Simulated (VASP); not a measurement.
OSZICAR of a VASP run on Tm₂CN₂O₂ (space group P-3m1):

File OSZICAR:
```
       N       E                     dE             d eps       ncg     rms          rms(c)
DAV:   1     0.679591286074E+03    0.67959E+03   -0.23323E+04  4878   0.741E+03
DAV:   2     0.103370849667E+03   -0.57622E+03   -0.54353E+03  4849   0.109E+03
DAV:   3    -0.439538239742E+02   -0.14732E+03   -0.14082E+03  4440   0.285E+02
DAV:   4    -0.644468429208E+02   -0.20493E+02   -0.20143E+02  5253   0.107E+02
DAV:   5    -0.684603757125E+02   -0.40135E+01   -0.39496E+01  5976   0.431E+01    0.702E+01
DAV:   6    -0.657938669704E+02    0.26665E+01   -0.54258E+01  4916   0.184E+02    0.223E+02
DAV:   7    -0.786063456177E+02   -0.12812E+02   -0.22698E+01  4920   0.160E+02    0.334E+02
DAV:   8    -0.594493996631E+02    0.19157E+02   -0.17565E+01  4512   0.199E+02    0.197E+02
DAV:   9    -0.602018587784E+02   -0.75246E+00   -0.25663E+01  5592   0.190E+02    0.577E+01
DAV:  10    -0.635860131165E+02   -0.33842E+01   -0.87710E+00  5608   0.818E+01    0.475E+01
DAV:  11    -0.598625209330E+02    0.37235E+01   -0.10644E+01  4918   0.863E+01    0.438E+01
DAV:  12    -0.601522915983E+02   -0.28977E+00   -0.19360E+00  5800   0.167E+01    0.486E+01
DAV:  13    -0.602842608042E+02   -0.13197E+00   -0.23193E-01  5784   0.903E+00    0.518E+01
DAV:  14    -0.603029805723E+02   -0.18720E-01   -0.10945E-01  5792   0.152E+00    0.516E+01
DAV:  15    -0.603031346291E+02   -0.15406E-03   -0.73376E-03  5784   0.115E+00    0.515E+01
DAV:  16    -0.603034931377E+02   -0.35851E-03   -0.32292E-03  5424   0.206E+00    0.513E+01
DAV:  17    -0.602470180539E+02    0.56475E-01   -0.21174E-01  4656   0.230E+01    0.503E+01
DAV:  18    -0.600507835168E+02    0.19623E+00   -0.38592E-01  4896   0.306E+01    0.474E+01
DAV:  19    -0.600572372992E+02   -0.64538E-02   -0.22071E-01  5528   0.105E+01    0.464E+01
DAV:  20    -0.601970096841E+02   -0.13977E+00   -0.43597E-02  5608   0.101E+01    0.474E+01
DAV:  21    -0.598841693870E+02    0.31284E+00   -0.28359E-01  4847   0.304E+01    0.445E+01
DAV:  22    -0.596992672554E+02    0.18490E+00   -0.13334E-01  5712   0.195E+01    0.428E+01
DAV:  23    -0.596731334079E+02    0.26134E-01   -0.74615E-02  5640   0.282E+00    0.421E+01
DAV:  24    -0.596811541006E+02   -0.80207E-02   -0.12969E-02  6000   0.116E+00    0.432E+01
DAV:  25    -0.595890255391E+02    0.92129E-01   -0.11360E-02  4760   0.939E+00    0.432E+01
DAV:  26    -0.596267709287E+02   -0.37745E-01   -0.56334E-03  5464   0.346E+00    0.435E+01
DAV:  27    -0.596301078520E+02   -0.33369E-02   -0.33365E-03  4920   0.562E+00    0.439E+01
DAV:  28    -0.596369319040E+02   -0.68241E-02   -0.35769E-02  5419   0.990E+00    0.450E+01
DAV:  29    -0.596484526832E+02   -0.11521E-01   -0.49080E-02  5760   0.736E+00    0.462E+01
DAV:  30    -0.595462008791E+02    0.10225E+00   -0.53143E-02  5720   0.129E+01    0.439E+01
DAV:  31    -0.593390351481E+02    0.20717E+00   -0.17611E-01  5440   0.246E+01    0.422E+01
DAV:  32    -0.593716139123E+02   -0.32579E-01   -0.20384E-01  5800   0.119E+01    0.397E+01
DAV:  33    -0.593669399807E+02    0.46739E-02   -0.70673E-02  5968   0.565E+00    0.395E+01
DAV:  34    -0.593663042673E+02    0.63571E-03   -0.11630E-02  5840   0.614E-01    0.400E+01
DAV:  35    -0.593610624598E+02    0.52418E-02   -0.37036E-03  5840   0.241E+00    0.397E+01
DAV:  36    -0.593514639451E+02    0.95985E-02   -0.23138E-03  5408   0.210E+00    0.398E+01
DAV:  37    -0.593487682654E+02    0.26957E-02   -0.53981E-04  5688   0.807E-01    0.396E+01
DAV:  38    -0.593553277305E+02   -0.65595E-02   -0.39936E-02  5059   0.937E+00    0.368E+01
DAV:  39    -0.593522345603E+02    0.30932E-02   -0.72093E-03  4968   0.844E-01    0.365E+01
DAV:  40    -0.593781968283E+02   -0.25962E-01   -0.21746E-02  5083   0.968E+00    0.381E+01
DAV:  41    -0.593926582368E+02   -0.14461E-01   -0.83486E-03  5112   0.269E+00    0.383E+01
DAV:  42    -0.594300312493E+02   -0.37373E-01   -0.81684E-02  5059   0.116E+01    0.390E+01
DAV:  43    -0.594586365382E+02   -0.28605E-01   -0.14840E-01  5208   0.133E+01    0.396E+01
DAV:  44    -0.594805047065E+02   -0.21868E-01   -0.11524E-02  5672   0.510E+00    0.395E+01
DAV:  45    -0.594694433582E+02    0.11061E-01   -0.69026E-03  5899   0.305E+00    0.388E+01
DAV:  46    -0.594805271644E+02   -0.11084E-01   -0.23026E-03  5944   0.196E+00    0.395E+01
DAV:  47    -0.594888987779E+02   -0.83716E-02   -0.17067E-02  5152   0.598E+00    0.395E+01
DAV:  48    -0.594874883917E+02    0.14104E-02   -0.42244E-03  5504   0.977E-01    0.390E+01
DAV:  49    -0.594867577657E+02    0.73063E-03   -0.16177E-03  5952   0.118E+00    0.389E+01
DAV:  50    -0.594888101868E+02   -0.20524E-02   -0.14223E-03  5684   0.173E+00    0.395E+01
DAV:  51    -0.591026597831E+02    0.38615E+00   -0.48858E+00  5040   0.121E+02    0.366E+01
DAV:  52    -0.587816086054E+02    0.32105E+00   -0.34229E-01  5576   0.382E+01    0.245E+01
DAV:  53    -0.587702769352E+02    0.11332E-01   -0.23891E-01  5944   0.155E+01    0.199E+01
DAV:  54    -0.587614435129E+02    0.88334E-02   -0.64676E-02  5691   0.228E+01    0.164E+01
DAV:  55    -0.590003618306E+02   -0.23892E+00   -0.58729E-02  6043   0.144E+01    0.170E+01
DAV:  56    -0.589569904747E+02    0.43371E-01   -0.11966E-01  5268   0.254E+01    0.204E+01
DAV:  57    -0.588319314809E+02    0.12506E+00   -0.32856E-02  5760   0.120E+01    0.216E+01
DAV:  58    -0.587743567910E+02    0.57575E-01   -0.22953E-02  5824   0.543E+00    0.193E+01
DAV:  59    -0.586576672829E+02    0.11669E+00   -0.29027E-02  5544   0.115E+01    0.169E+01
DAV:  60    -0.587993245212E+02   -0.14166E+00   -0.10363E-01  4963   0.152E+01    0.196E+01
DAV:  61    -0.579226283300E+02    0.87670E+00   -0.90409E-01  4944   0.719E+01    0.261E+01
DAV:  62    -0.577968146670E+02    0.12581E+00   -0.16804E-01  5752   0.203E+01    0.222E+01
DAV:  63    -0.583141024863E+02   -0.51729E+00   -0.12316E-01  5867   0.182E+01    0.205E+01
DAV:  64    -0.582754562345E+02    0.38646E-01   -0.83788E-02  5526   0.217E+00    0.203E+01
DAV:  65    -0.584370032411E+02   -0.16155E+00   -0.16336E-02  5584   0.976E+00    0.196E+01
DAV:  66    -0.564424101058E+02    0.19946E+01   -0.20299E-01  4831   0.470E+01    0.311E+01
DAV:  67    -0.573932856734E+02   -0.95088E+00   -0.77877E-02  5414   0.153E+01    0.287E+01
DAV:  68    -0.573784684441E+02    0.14817E-01   -0.20948E-02  5145   0.197E+00    0.278E+01
DAV:  69    -0.575551014978E+02   -0.17663E+00   -0.12031E-02  5784   0.796E+00    0.291E+01
DAV:  70    -0.575153437956E+02    0.39758E-01   -0.28768E-02  5560   0.119E+01    0.326E+01
DAV:  71    -0.576118917002E+02   -0.96548E-01   -0.16156E-02  5672   0.830E+00    0.313E+01
DAV:  72    -0.582174402644E+02   -0.60555E+00   -0.14910E-02  4810   0.138E+01    0.286E+01
DAV:  73    -0.592236804289E+02   -0.10062E+01   -0.22896E-01  4343   0.596E+01    0.247E+01
DAV:  74    -0.593266718139E+02   -0.10299E+00   -0.11418E-01  5707   0.154E+01    0.243E+01
DAV:  75    -0.593225723380E+02    0.40995E-02   -0.55428E-02  5784   0.131E+00    0.246E+01
DAV:  76    -0.608085487147E+02   -0.14860E+01   -0.21161E+01  4156   0.942E+01    0.197E+01
DAV:  77    -0.604614825996E+02    0.34707E+00   -0.21480E+00  5307   0.553E+01    0.169E+01
DAV:  78    -0.596445124127E+02    0.81697E+00   -0.99150E-01  5236   0.565E+01    0.214E+01
DAV:  79    -0.594603416600E+02    0.18417E+00   -0.54453E-01  5868   0.341E+01    0.215E+01
DAV:  80    -0.596035831690E+02   -0.14324E+00   -0.15154E-01  6016   0.187E+01    0.215E+01
DAV:  81    -0.601366933301E+02   -0.53311E+00   -0.28713E+00  4843   0.693E+01    0.194E+01
DAV:  82    -0.601246942713E+02    0.11999E-01   -0.31724E-01  4736   0.609E+00    0.186E+01
DAV:  83    -0.601452656255E+02   -0.20571E-01   -0.50545E-02  5779   0.180E+01    0.179E+01
DAV:  84    -0.598357368464E+02    0.30953E+00   -0.64236E-02  5576   0.143E+01    0.195E+01
DAV:  85    -0.596791557167E+02    0.15658E+00   -0.78570E-01  5448   0.281E+01    0.192E+01
DAV:  86    -0.595481949187E+02    0.13096E+00   -0.11363E-01  5928   0.202E+01    0.189E+01
DAV:  87    -0.597166797442E+02   -0.16848E+00   -0.11839E-01  5760   0.169E+01    0.182E+01
DAV:  88    -0.597225458953E+02   -0.58662E-02   -0.77426E-02  5456   0.137E+00    0.184E+01
DAV:  89    -0.596881959512E+02    0.34350E-01   -0.68728E-03  5800   0.371E+00    0.188E+01
DAV:  90    -0.596796820548E+02    0.85139E-02   -0.40635E-02  4666   0.154E+01    0.166E+01
DAV:  91    -0.596530953648E+02    0.26587E-01   -0.82144E-01  5000   0.515E+01    0.212E+01
DAV:  92    -0.594489072011E+02    0.20419E+00   -0.89133E-01  5488   0.257E+01    0.247E+01
DAV:  93    -0.592780404869E+02    0.17087E+00   -0.42293E-01  5680   0.215E+01    0.190E+01
DAV:  94    -0.592858879384E+02   -0.78475E-02   -0.33036E-01  5456   0.113E+01    0.161E+01
DAV:  95    -0.594458545243E+02   -0.15997E+00   -0.21694E-01  5496   0.143E+01    0.162E+01
DAV:  96    -0.594267292843E+02    0.19125E-01   -0.93851E-02  5795   0.848E+00    0.164E+01
DAV:  97    -0.593106459736E+02    0.11608E+00   -0.11037E-01  5424   0.911E+00    0.159E+01
DAV:  98    -0.593491367334E+02   -0.38491E-01   -0.88261E-02  5440   0.101E+01    0.153E+01
DAV:  99    -0.594399486039E+02   -0.90812E-01   -0.34579E-01  5400   0.143E+01    0.158E+01
DAV: 100    -0.594305347877E+02    0.94138E-02   -0.22885E-02  5339   0.251E+00
   1 F= -.59430535E+02 E0= -.59422013E+02  d E =-.170428E-01  mag=     3.9313
```

**Question.** Which electronic solver shows in the log?

**Answer.** It is blocked Davidson (ALGO = Normal, or the opening steps of other solvers). The INCAR had ALGO = Normal.

**Question.** How was spin treated?

**Answer.** Collinear spin (ISPIN = 2): the summary line carries one mag value, 3.93 μB in the cell.

**Question.** Can the final energy be trusted as converged?

**Answer.** The run did not converge; its last values are not results. It stopped with EDIFF = 1E-6, NELM = 100 (PBEsol GGA, plane waves, VASP's PBE PAW potentials (set 64)).  The run has a spin-polarised start. Other spin orders were not tried in this run.

The structure comes from a computed database's Tm2CN2O2 entry; how it stands against other phases isn't given here. The cell was not relaxed at this level: the database lattice was scaled by 0.98 before the run, which makes the volume 5.9 % smaller than the entry's, and was then held fixed. The k-mesh is coarse (spacing up to 0.34 per Å, 2π included), so the numbers may not be converged in it.
